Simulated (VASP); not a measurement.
# Hf2ZrZn4SnPd (an interface model) in VASP: a series of runs

One crystal, Hf2ZrZn4SnPd (an interface model), is run at these levels: PBE; tasks: single point.

Everything below comes from runs of VASP 6.6.1. Logs are shortened: lines on timing, memory, paths and dates and some standing lists are left out, and cuts for length are marked.

**1. The crystal as given**

The cell holds a interface, 9 atoms: a = 4.854 Å, b = 5.062 Å, c = 8.915 Å, α = 89.35°, β = 92.56°, γ = 121.75°.

The cell was built by a generator and needn't be a form met in nature.

**2. Single point, PBE**

File INCAR:

```
SYSTEM = Hf2ZrZn4SnPd
PREC = Accurate
ENCUT = 520
EDIFF = 1E-7
ISMEAR = -1
SIGMA = 0.05
LREAL = .FALSE.
LASPH = .TRUE.
NELM = 100
ALGO = Fast
ISIF = 2
LWAVE = .FALSE.
LCHARG = .TRUE.
GGA = PE
LELF = .TRUE.
LVHAR = .TRUE.
NBANDS = 62
```

File KPOINTS:

```
regular mesh
0
G
  4 4 2
  0 0 0
```

File POSCAR:

```
Hf2ZrZn4SnPd
1.0
    4.8508330000     -0.1352380000     -0.1079250000
   -2.5425360000      4.3772500000      0.0276370000
   -0.2015380000     -0.0567650000      8.9121190000
Zr Sn Pd Hf Zn
1 1 1 2 4
Direct
    0.0704195375      0.7751937585      0.0928826241
    0.4027842686      0.4674578464      0.1885689991
    0.7913366317      0.1242395197      0.2639769956
    0.5126474666      0.5697315304      0.4873588209
    0.2070925004      0.9002234899      0.6536509422
    0.1688239610      0.3612234205      0.8692469428
    0.7132710001      0.3896721486      0.8267078125
    0.8023014207      0.1461607805      0.5685834015
    0.6156854242      0.8285692962      0.8230403656
```

Potentials or basis: VASP PAW PBE potentials, release 64 (Zr_sv, Sn_d, Pd, Hf_pv, Zn).

Run with:

```sh
cat potpaw_PBE.64/Zr_sv/POTCAR potpaw_PBE.64/Sn_d/POTCAR potpaw_PBE.64/Pd/POTCAR potpaw_PBE.64/Hf_pv/POTCAR potpaw_PBE.64/Zn/POTCAR > POTCAR
mpirun -np 1 vasp_std > vasp.out
```

OUTCAR:

```text
SYSTEM = Hf2ZrZn4SnPd
   PREC = Accurate
   ENCUT = 520
   EDIFF = 1E-7
   ISMEAR = -1
   LREAL = .FALSE.
   LASPH = .TRUE.
   NELM = 100
   ISIF = 2
   GGA = PE

 ion  position               nearest neighbor table
   1  0.070  0.775  0.093-   2 2.87   2 2.93   7 2.94   2 3.10   6 3.13   3 3.17   3 3.22   3 3.28
                             9 3.30   6 3.39
   2  0.403  0.467  0.189-   3 2.65   4 2.69   1 2.87   3 2.90   1 2.93   6 2.96   1 3.10   3 3.21

   3  0.791  0.124  0.264-   2 2.65   8 2.72   2 2.90   4 3.13   1 3.17   2 3.21   1 3.22   1 3.28
                             4 3.53
   4  0.513  0.570  0.487-   8 2.58   2 2.69   8 3.07   3 3.13   5 3.17   5 3.17   8 3.19   9 3.19
                             5 3.27   7 3.40   3 3.53
   5  0.207  0.900  0.654-   9 2.61   8 2.62   7 2.81   8 2.90   7 2.92   6 3.12   9 3.15   4 3.17
                             4 3.17   6 3.25   4 3.27   8 3.32
   6  0.169  0.361  0.869-   9 2.26   7 2.30   7 2.61   9 2.64   2 2.96   8 3.02   5 3.12   1 3.13
                             5 3.25   1 3.39
   7  0.713  0.390  0.827-   6 2.30   9 2.50   6 2.61   9 2.62   8 2.78   5 2.81   5 2.92   1 2.94
                             4 3.40
   8  0.802  0.146  0.569-   4 2.58   5 2.62   9 2.67   3 2.72   7 2.78   5 2.90   6 3.02   4 3.07
                             4 3.19   5 3.32
   9  0.616  0.829  0.823-   6 2.26   7 2.50   5 2.61   7 2.62   6 2.64   8 2.67   5 3.15   4 3.19
                             1 3.30

  LATTYP: Found a triclinic cell.
 ALAT       =     4.8539177904
 B/A-ratio  =     1.0429040558
 C/A-ratio  =     1.8365737963
 COS(alpha) =     0.0113068884
 COS(beta)  =     0.0446443892
 COS(gamma) =     0.5261561002

  Lattice vectors:

 A1 = (   4.8508330000,  -0.1352380000,  -0.1079250000)
 A2 = (   2.5425360000,  -4.3772500000,  -0.0276370000)
 A3 = (   0.2015380000,   0.0567650000,  -8.9121190000)

Analysis of symmetry for initial positions (statically):
=====================================================================
 Subroutine PRICEL returns:
 Original cell was already a primitive cell.

 Routine SETGRP: Setting up the symmetry group for a
 triclinic supercell.

 Subroutine GETGRP returns: Found  1 space group operations
 (whereof  1 operations were pure point group operations)
 out of a pool of  2 trial point group operations.

The static configuration has the point symmetry C_1 .

Analysis of symmetry for dynamics (positions and initial velocities):
[... 127 lines left out ...]
   ISYM   =      2    0-nonsym 1-usesym 2-fastsym
   POTIM  = 0.5000    time-step for ionic-motion
   TEBEG  =    0.0;   TEEND  =   0.0 temperature during run
   PSTRESS=    0.0 pullay stress
   NELECT =     104.0000    total number of electrons
   NUPDOWN=      -1.0000    fix difference up-down
   EMIN   =  10.00;   EMAX   =-10.00  energy-range for DOS
   EFERMI =   0.00;   METHOD = LEGACY
   ISMEAR =    -1;   SIGMA  =   0.05  broadening in eV -4-tet -1-fermi 0-gaus
   EFERMI_NEDOS =   21; number of points for ismear=-14 and -15
   IALGO  =     68    algorithm
   IMIX   =      4    mixing-type and parameters
     AMIX     =   0.40;   BMIX     =  1.00
     AMIX_MAG =   1.60;   BMIX_MAG =  1.00
  volume/ion in A,a.u.               =      20.67       139.52
  Fermi-wavevector in a.u.,A,eV,Ry     =   1.348537  2.548365 24.742903  1.818552
  Thomas-Fermi vector in A             =   2.476198
   LORBIT       =      0    0 simple, 1 ext, 2 COOP (PROOUT), +10 PAW based schemes
   GGA     = PE    functional components
   LHFCALC =     F    Hartree Fock is set to
   AEXX    =    0.0000 exact exchange contribution
   IVDW    =     0    specifies the selected vdW correction
   LEPSILON=     F    determine dielectric tensor
   LRPA    =     F    only Hartree local field effects (RPA)
 non-spin polarized calculation
 RMM-DIIS sequential band-by-band and
  energy-cutoff  :      520.00
  volume of cell :      186.07
 maximum number of plane-waves:      5050
   NGX = 19   NGY = 19   NGZ = 33

 number of electron     103.9999980 magnetization

 Free energy of the ion-electron system (eV)
  ---------------------------------------------------
  ext. energy  EPLUGINS =         0.00000000
  ---------------------------------------------------
  free energy    TOTEN  =       -40.57884971 eV

  energy without entropy =      -40.52180390  energy(sigma->0) =      -40.55032681

 E-fermi :   4.8796     XC(G=0): -10.8433

 val. band max:        4.8703646874   @ k =   0.0000  -0.0000   0.5000
 cond. band min:       4.8975876595   @ k =  -0.2500   0.2500   0.5000
 fundamental gap:      0.0272229721
 Fermi energy:         4.8796269200

 k-point     1 :       0.0000    0.0000    0.0000
  band No.  band energies     occupation
      1     -44.9538      2.00000
      2     -26.3692      2.00000
      3     -26.3112      2.00000
      4     -26.2920      2.00000
      5     -26.1023      2.00000
      6     -26.0488      2.00000
[... 1289 lines left out ...]
     61       7.2263      0.00000
     62       8.1148      0.00000

------------------------ aborting loop because EDIFF is reached ----------------------------------------

  FORCE on cell =-STRESS in cart. coord.  units (eV):
  Direction    XX          YY          ZZ          XY          YZ          ZX
  --------------------------------------------------------------------------------------
  -------------------------------------------------------------------------------------
  Total        2.4405570     -1.4553588     -2.5479290      2.5828792      1.1630636      2.3958195
  in kB       21.0150447    -12.5317415    -21.9395991     22.2405464     10.0148590     20.6298211
  external PRESSURE =      -4.4854320 kB  Pullay stress =       0.0000000 kB

 VOLUME and BASIS-vectors are now :
 -----------------------------------------------------------------------------
  energy-cutoff  :      520.00
  volume of cell :      186.07
      direct lattice vectors                 reciprocal lattice vectors
     4.850833000 -0.135238000 -0.107925000     0.209667237  0.121750878  0.005516881
    -2.542536000  4.377250000  0.027637000     0.006510471  0.232225292  0.001626367
    -0.201538000 -0.056765000  8.912119000     0.002518863  0.000754249  0.112268526

 POSITION                                       TOTAL-FORCE (eV/Angst)
 -----------------------------------------------------------------------------------
     -1.64808      3.37842      0.84161        -0.013381      1.093845     -0.578878
      0.72731      1.98100      1.65000         0.668251     -0.464577     -1.623027
      3.46956      0.42182      2.27062        -0.500196     -0.377987      0.107018
      0.93998      2.39686      4.30382         0.160579     -1.183189      1.138212
     -1.41601      3.87539      5.82794        -1.909833     -0.809839      0.553579
     -0.27467      1.50899      7.73860         0.589216     -1.521364      0.495990
      2.30259      1.56230      7.30151        -1.153709     -0.146893     -0.082597
      3.40562      0.49901      4.98473         0.632283      1.985054     -0.460646
      0.71405      3.49687      7.29149         1.526789      1.424951      0.450349
 -----------------------------------------------------------------------------------
    total drift:                                0.001419     -0.004937     -0.001322

  FREE ENERGIE OF THE ION-ELECTRON SYSTEM (eV)
  ---------------------------------------------------
  free  energy   TOTEN  =       -40.5788497128 eV

  energy  without entropy=      -40.5218039030  energy(sigma->0) =      -40.55032681
```

OSZICAR:

```text
N       E                     dE             d eps       ncg     rms          rms(c)
DAV:   1     0.112065683474E+04    0.11207E+04   -0.49083E+04  2488   0.221E+03
DAV:   2     0.123123907884E+03   -0.99753E+03   -0.97204E+03  2512   0.601E+02
DAV:   3    -0.312567488420E+02   -0.15438E+03   -0.14994E+03  2694   0.208E+02
[... 44 lines left out ...]
RMM:  48    -0.405788483055E+02   -0.23116E-06   -0.14205E-06  3026   0.497E-03    0.309E-02
RMM:  49    -0.405788485864E+02   -0.28088E-06   -0.11576E-06  2945   0.482E-03    0.314E-02
RMM:  50    -0.405788488880E+02   -0.30161E-06   -0.15317E-06  3212   0.515E-03    0.324E-02
RMM:  51    -0.405788499148E+02   -0.10268E-05   -0.23782E-06  4114   0.720E-03    0.314E-02
RMM:  52    -0.405788496791E+02    0.23575E-06   -0.39844E-07  2309   0.387E-03    0.317E-02
RMM:  53    -0.405788497128E+02   -0.33699E-07   -0.85480E-07  2745   0.424E-03
   1 F= -.40578850E+02 E0= -.40550327E+02  d E =-.570458E-01
```

stdout:

```text
POSCAR found type information on POSCAR ZrSnPdHfZn
 POSCAR found :  5 types and       9 ions
 scaLAPACK will be used
[... 28 lines left out ...]
 num prob  num prob  num prob  num prob  num prob RMM:  29    -0.405788313097E+02   -0.59991E-05   -0.59277E-05  3950   0.166E-02    0.341E-02
 num prob  num prob  num prob  num prob  num prob  num prob  num prob  num prob RMM:  30    -0.405788335581E+02   -0.22484E-05   -0.50165E-05  4293   0.174E-02    0.294E-02
 num prob  num prob  num prob  num prob  num prob  num prob  num prob  num prob  num prob  num prob  num prob  num prob  num prob  num prob  num prob  num prob  num prob  num prob  num pro
```

Wall time 11 min (1 thread of Intel Xeon Platinum 8488C (Sapphire Rapids), shared host); peak memory 0.47 GiB.

Results:

| Item | Value |
| --- | --- |
| Free energy | -40.5788 eV |
| Pressure | -0.4 GPa |
| Largest force | 2.147 eV/Å |
| Band gap on the k mesh | none (metal or under the smearing width) |

Forces on the atoms (eV/Å):
```
Zr  -0.013  1.094 -0.579
Sn   0.668 -0.465 -1.623
Pd  -0.500 -0.378  0.107
Hf   0.161 -1.183  1.138
Hf  -1.910 -0.810  0.554
Zn   0.589 -1.521  0.496
Zn  -1.154 -0.147 -0.083
Zn   0.632  1.985 -0.461
Zn   1.527  1.425  0.450
```

Levels at points of the mesh, in eV from the Fermi level:
```csv
k point,band 49,band 50,band 51,band 52,band 53,band 54,band 55,band 56
"(0.00, 0.00, 0.00)",-0.85,-0.76,-0.58,-0.33,-0.07,0.27,0.94,1.02
"(0.50, 0.00, 0.00)",-1.48,-0.77,-0.44,-0.17,0.41,0.60,0.66,0.86
"(0.00, 0.50, 0.00)",-1.23,-1.00,-0.16,0.02,0.07,0.20,0.50,0.91
"(0.50, 0.50, 0.00)",-1.09,-0.72,-0.16,0.07,0.15,0.26,0.53,0.92
"(0.00, 0.00, 0.50)",-0.96,-0.77,-0.55,-0.25,-0.01,0.21,1.00,1.10
"(0.50, 0.00, 0.50)",-1.46,-1.17,-0.81,-0.46,0.30,0.50,0.68,0.69
"(0.00, 0.50, 0.50)",-1.31,-1.22,-0.61,-0.16,0.17,0.31,0.41,0.76
"(0.50, 0.50, 0.50)",-1.13,-0.96,-0.45,-0.26,0.19,0.38,0.51,0.75
```

Caveat: the k mesh is coarse (spacing up to 0.38 Å⁻¹), so the values aren't converged. The run has no spin-orbit coupling, so splittings on Hf are missing.

**3. Single point, PBE**

File INCAR:

```
SYSTEM = Hf2ZrZn4SnPd
PREC = Accurate
ENCUT = 520
EDIFF = 1E-7
ISMEAR = -1
SIGMA = 0.05
LREAL = .False.
LASPH = .True.
NELM = 100
ALGO = Fast
ISIF = 2
LWAVE = .False.
LCHARG = .False.
GGA = PE
NBANDS = 62
```

File KPOINTS:

```
Automatic mesh
0
Gamma
  4 4 2
  0 0 0
```

File POSCAR:

```
Hf2ZrZn4SnPd
1.0
    4.8508330000     -0.1352380000     -0.1079250000
   -2.5425360000      4.3772500000      0.0276370000
   -0.2015380000     -0.0567650000      8.9121190000
Zr Sn Pd Hf Zn
1 1 1 2 4
Direct
    0.0749626021      0.7897618016      0.0881186272
    0.4044440364      0.4616885936      0.1784408326
    0.7858929275      0.1161288940      0.2640467480
    0.5143012381      0.5671419839      0.4932295965
    0.1924008402      0.8935456158      0.6548514377
    0.1579082876      0.3228212966      0.8754922864
    0.6920728465      0.3927088724      0.8231368619
    0.8216906222      0.1781719914      0.5694275201
    0.6635118938      0.8605739093      0.8251408941
```

Potentials or basis: VASP PAW PBE potentials, release 64 (Zr_sv, Sn_d, Pd, Hf_pv, Zn).

Run with:

```sh
cat potpaw_PBE.64/Zr_sv/POTCAR potpaw_PBE.64/Sn_d/POTCAR potpaw_PBE.64/Pd/POTCAR potpaw_PBE.64/Hf_pv/POTCAR potpaw_PBE.64/Zn/POTCAR > POTCAR
mpirun -np 1 vasp_std > vasp.out
```

Wall time 11 min (1 thread of Intel Xeon Platinum 8488C (Sapphire Rapids), shared host); peak memory 0.46 GiB.

The run converged. Its results:

- Free energy: -41.3878 eV
- Pressure: -2.6 GPa
- Largest force: 1.181 eV/Å
- Band gap on the k mesh: none (metal or under the smearing width)

Forces on the atoms (eV/Å):
```
Zr   0.352  0.704 -0.556
Sn   0.382 -0.120 -0.352
Pd  -0.315 -0.346  0.075
Hf  -0.042 -0.697  0.190
Hf  -0.686 -0.657  0.667
Zn   0.375  0.907  0.256
Zn   0.215 -0.308  0.000
Zn   0.218  1.059 -0.474
Zn  -0.498 -0.542  0.194
```

Stress tensor (GPa, compression positive):
```
-0.72  2.15  1.56
 2.15 -2.33  1.80
 1.56  1.80 -4.89
```

Levels at points of the mesh, in eV from the Fermi level:
```tsv
k point	band 48	band 49	band 50	band 51	band 52	band 53	band 54	band 55	band 56	band 57
(0.00, 0.00, 0.00)	-1.22	-0.80	-0.69	-0.66	-0.47	-0.02	0.20	0.99	1.20	1.91
(0.50, 0.00, 0.00)	-1.94	-1.35	-0.83	-0.42	-0.11	0.30	0.51	0.59	0.92	0.98
(0.00, 0.50, 0.00)	-1.71	-1.16	-0.95	-0.11	-0.01	0.07	0.22	0.61	0.90	1.07
(0.50, 0.50, 0.00)	-1.65	-1.04	-0.65	-0.10	0.02	0.09	0.23	0.59	0.99	1.06
(0.00, 0.00, 0.50)	-1.16	-0.91	-0.82	-0.67	-0.14	0.00	0.16	1.07	1.21	1.41
(0.50, 0.00, 0.50)	-1.56	-1.38	-1.27	-0.82	-0.45	0.29	0.39	0.64	0.77	0.89
(0.00, 0.50, 0.50)	-1.45	-1.26	-1.18	-0.59	-0.11	0.20	0.36	0.47	0.74	1.00
(0.50, 0.50, 0.50)	-1.58	-1.16	-0.93	-0.48	-0.20	0.18	0.40	0.51	0.72	0.95
```

Caveat: the k mesh is coarse (spacing up to 0.38 Å⁻¹), so the values aren't converged.

**4. Single point, PBE**

File INCAR:

```
SYSTEM = Hf2ZrZn4SnPd
  PREC = Accurate
  ENCUT = 520
  EDIFF = 1E-6
  ISMEAR = -1
  SIGMA = 0.05
  LREAL = .False.
  LASPH = .True.
  NELM = 100
  ALGO = Fast
  ISIF = 2
  LWAVE = .False.
  LCHARG = .False.
  GGA = PE
  NBANDS = 62
```

KPOINTS is that of step 3.

File POSCAR:

```
Hf2ZrZn4SnPd
1.0
    4.8508330000     -0.1352380000     -0.1079250000
   -2.5425360000      4.3772500000      0.0276370000
   -0.2015380000     -0.0567650000      8.9121190000
Zr Sn Pd Hf Zn
1 1 1 2 4
Direct
    0.0839436274      0.8063213015      0.0823843706
    0.4074855963      0.4567833187      0.1697920284
    0.7785193047      0.1075933233      0.2643086497
    0.5137817314      0.5621674576      0.4979774475
    0.1773968376      0.8857628584      0.6570893775
    0.1594765776      0.3050482116      0.8817403462
    0.6765759642      0.3914322330      0.8205225321
    0.8448533208      0.2143576382      0.5675274974
    0.6906054978      0.8779609562      0.8276136563
```

Potentials or basis: VASP PAW PBE potentials, release 64 (Zr_sv, Sn_d, Pd, Hf_pv, Zn).

Run with:

```sh
cat potpaw_PBE.64/Zr_sv/POTCAR potpaw_PBE.64/Sn_d/POTCAR potpaw_PBE.64/Pd/POTCAR potpaw_PBE.64/Hf_pv/POTCAR potpaw_PBE.64/Zn/POTCAR > POTCAR
mpirun -np 1 vasp_std > vasp.out
```

OUTCAR:

```text
SYSTEM = Hf2ZrZn4SnPd
   PREC = Accurate
   ENCUT = 520
   EDIFF = 1E-6
   ISMEAR = -1
   LREAL = .False.
   LASPH = .True.
   NELM = 100
   ISIF = 2
   GGA = PE

 ion  position               nearest neighbor table
   1  0.084  0.806  0.082-   2 2.90   2 2.93   6 2.95   2 3.00   7 3.02   9 3.04   3 3.13   3 3.24
                             6 3.30   3 3.45   5 3.83
   2  0.407  0.457  0.170-   6 2.73   3 2.77   1 2.90   3 2.91   1 2.93   4 2.95   1 3.00   3 3.20

   3  0.779  0.108  0.264-   8 2.73   2 2.77   2 2.91   1 3.13   4 3.16   2 3.20   1 3.24   1 3.45
[... 1526 lines left out ...]
  in kB       -8.0731453     -8.7497148    -54.6696553     31.9034239     23.7575953     13.5896714
  external PRESSURE =     -23.8308385 kB  Pullay stress =       0.0000000 kB

 VOLUME and BASIS-vectors are now :
 -----------------------------------------------------------------------------
  energy-cutoff  :      520.00
  volume of cell :      186.07
      direct lattice vectors                 reciprocal lattice vectors
     4.850833000 -0.135238000 -0.107925000     0.209667237  0.121750878  0.005516881
    -2.542536000  4.377250000  0.027637000     0.006510471  0.232225292  0.001626367
    -0.201538000 -0.056765000  8.912119000     0.002518863  0.000754249  0.112268526

 POSITION                                       TOTAL-FORCE (eV/Angst)
 -----------------------------------------------------------------------------------
     -1.65951      3.51344      0.74744         0.625114      0.144046     -0.419759
      0.78104      1.93471      1.48185         0.199953      0.306271      0.559549
      3.44964      0.35067      2.27450        -0.163458     -0.327060      0.011717
      0.96258      2.36300      4.39812        -0.152043     -0.232762     -0.359320
     -1.52399      3.81591      5.86139         0.095646     -0.337453      0.565780
     -0.17971      1.26365      7.84939         0.210381      2.192181      0.237457
      2.12136      1.57532      7.25039         0.954117     -0.387960     -0.021882
      3.43885      0.79183      4.97262        -0.047852      0.181811     -0.319174
      0.95097      3.70268      7.32552        -1.721858     -1.539074     -0.254367
 -----------------------------------------------------------------------------------
    total drift:                               -0.003955      0.003614      0.000195

  FREE ENERGIE OF THE ION-ELECTRON SYSTEM (eV)
  ---------------------------------------------------
  free  energy   TOTEN  =       -41.3098845395 eV

  energy  without entropy=      -41.2470818857  energy(sigma->0) =      -41.27848321
```

OSZICAR:

```text
N       E                     dE             d eps       ncg     rms          rms(c)
DAV:   1     0.112532862684E+04    0.11253E+04   -0.48987E+04  2492   0.221E+03
DAV:   2     0.126003652138E+03   -0.99932E+03   -0.97311E+03  2488   0.604E+02
DAV:   3    -0.316140995746E+02   -0.15762E+03   -0.15348E+03  2672   0.209E+02
[... 27 lines left out ...]
RMM:  31    -0.413098803917E+02   -0.18621E-05   -0.20835E-05  2780   0.116E-02    0.885E-03
RMM:  32    -0.413098819311E+02   -0.15394E-05   -0.17400E-05  2586   0.104E-02    0.929E-03
RMM:  33    -0.413098830355E+02   -0.11044E-05   -0.12904E-05  2547   0.962E-03    0.916E-03
RMM:  34    -0.413098838777E+02   -0.84218E-06   -0.10578E-05  2453   0.889E-03    0.983E-03
RMM:  35    -0.413098845395E+02   -0.66178E-06   -0.79323E-06  2511   0.867E-03
   1 F= -.41309885E+02 E0= -.41278483E+02  d E =-.628027E-01
```

Run time: 8.1 min. Hardware: 1 thread of Intel Xeon Platinum 8488C (Sapphire Rapids), shared host; peak memory 0.46 GiB.

Results:

| Item | Value |
| --- | --- |
| Free energy | -41.3099 eV |
| Pressure | -2.4 GPa |
| Largest force | 2.323 eV/Å |
| Band gap on the k mesh | none (metal or under the smearing width) |

Forces in eV/Å, atoms in the order of the input:
```
Zr   0.625  0.144 -0.420
Sn   0.200  0.306  0.560
Pd  -0.163 -0.327  0.012
Hf  -0.152 -0.233 -0.359
Hf   0.096 -0.337  0.566
Zn   0.210  2.192  0.237
Zn   0.954 -0.388 -0.022
Zn  -0.048  0.182 -0.319
Zn  -1.722 -1.539 -0.254
```

Caveat: the k mesh is coarse (spacing up to 0.38 Å⁻¹), so the values aren't converged.
